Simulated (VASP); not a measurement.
Level of theory: PBE GGA, VASP's PBE PAW potentials (set 64) (plane waves; VASP 6.6.1).

The input files of a VASP run:

**INCAR**
```
SYSTEM = TlCl
LCHARG = .False.
LASPH = .True.
ISIF = 2   ! forces and stress, cell fixed
ISMEAR = 0   ! Gaussian
EDIFF = 1E-7
NELM = 100
LREAL = .False.   ! projection in real space or not
ENCUT = 480   ! plane-wave cut-off (eV)
GGA = PE
LWAVE = .False.
SIGMA = 0.05   ! width (eV)
ALGO = Normal
PREC = Accurate
LMAXMIX = 4   ! l cut-off of mixed one-centre charges
```

POSCAR:
```
TlCl
1
    3.8932627683     0.0000000000     0.0000000000
    0.0000000000     3.8932627683     0.0000000000
    0.0000000000     0.0000000000     3.8932627683
Tl Cl
1 1
Direct
  0.0000000000   0.0000000000   0.0000000000
  0.5000000000   0.5000000000   0.5000000000
```

### KPOINTS
```
kpoints
0
G
6 6 6
0 0 0
```

POTCAR, in this order: Tl_d Cl (PBE.64 set). Program: vasp_std.

The resulting files:

**OUTCAR**
```
 ion  position               nearest neighbor table
   1  0.000  0.000  0.000-   2 3.37   2 3.37   2 3.37   2 3.37   2 3.37   2 3.37   2 3.37   2 3.37
  LATTYP: Found a simple cubic cell.
 ALAT       =     3.8932627683
 Subroutine PRICEL returns:
 Original cell was already a primitive cell.
 Subroutine GETGRP returns: Found 48 space group operations
The static configuration has the point symmetry O_h .
The dynamic configuration has the point symmetry O_h .
 Subroutine INISYM returns: Found 48 space group operations
 Subroutine IBZKPT returns following result:
 Found     20 irreducible k-points:

 Following reciprocal coordinates:
            Coordinates               Weight
  0.000000  0.000000  0.000000      1.000000
  0.166667  0.000000  0.000000      6.000000
  0.333333  0.000000  0.000000      6.000000
  0.500000  0.000000  0.000000      3.000000
  0.166667  0.166667  0.000000     12.000000
  0.333333  0.166667  0.000000     24.000000
  0.500000  0.166667  0.000000     12.000000
  0.333333  0.333333  0.000000     12.000000
  0.500000  0.333333  0.000000     12.000000
  0.500000  0.500000  0.000000      3.000000
...
```

### OSZICAR
```
       N       E                     dE             d eps       ncg     rms          rms(c)
DAV:   1     0.880594801071E+02    0.88059E+02   -0.95154E+03   592   0.115E+03
DAV:   2    -0.292495651712E+01   -0.90984E+02   -0.88289E+02   674   0.242E+02
DAV:   3    -0.644084855570E+01   -0.35159E+01   -0.35031E+01   662   0.426E+01
DAV:   4    -0.646318086726E+01   -0.22332E-01   -0.22331E-01   674   0.413E+00
DAV:   5    -0.646352081471E+01   -0.33995E-03   -0.33995E-03   680   0.488E-01    0.304E+00
DAV:   6    -0.604762754136E+01    0.41589E+00   -0.82376E-01   632   0.523E+00    0.200E+00
DAV:   7    -0.601674715302E+01    0.30880E-01   -0.16702E-01   602   0.207E+00    0.124E+00
DAV:   8    -0.601564947681E+01    0.10977E-02   -0.24443E-02   602   0.119E+00    0.210E-01
DAV:   9    -0.601517993540E+01    0.46954E-03   -0.26312E-03   688   0.285E-01    0.110E-01
DAV:  10    -0.601542014383E+01   -0.24021E-03   -0.56288E-04   602   0.141E-01    0.341E-02
DAV:  11    -0.601541550179E+01    0.46420E-05   -0.23105E-05   674   0.370E-02    0.104E-02
DAV:  12    -0.601541596867E+01   -0.46688E-06   -0.34213E-06   612   0.143E-02    0.271E-03
DAV:  13    -0.601541622265E+01   -0.25398E-06   -0.74786E-07   584   0.477E-03    0.194E-03
DAV:  14    -0.601541610086E+01    0.12179E-06   -0.11924E-07   376   0.227E-03    0.227E-04
DAV:  15    -0.601541610622E+01   -0.53685E-08   -0.10826E-08   310   0.740E-04
   1 F= -.60154161E+01 E0= -.60154161E+01  d E =-.344212E-12
```

OUTCAR:
```
------------------------ aborting loop because EDIFF is reached ----------------------------------------
  FORCE on cell =-STRESS in cart. coord.  units (eV):
  Direction    XX          YY          ZZ          XY          YZ          ZX
  --------------------------------------------------------------------------------------
  Total        0.0177031      0.0177031      0.0177031      0.0000000      0.0000000      0.0000000
  in kB        0.4806379      0.4806379      0.4806379      0.0000000      0.0000000      0.0000000
  external PRESSURE =       0.4806379 kB  Pullay stress =       0.0000000 kB
  volume of cell :       59.01
      direct lattice vectors                 reciprocal lattice vectors
     3.893262768  0.000000000  0.000000000     0.256853970  0.000000000  0.000000000
     0.000000000  3.893262768  0.000000000     0.000000000  0.256853970  0.000000000
     0.000000000  0.000000000  3.893262768     0.000000000  0.000000000  0.256853970
  FREE ENERGIE OF THE ION-ELECTRON SYSTEM (eV)
  ---------------------------------------------------
  free  energy   TOTEN  =        -6.0154161062 eV

  energy  without entropy=       -6.0154161062  energy(sigma->0) =       -6.01541611
```
(Selected blocks of OUTCAR.)

The compound is TlCl in the CsCl type structure. It was relaxed first.
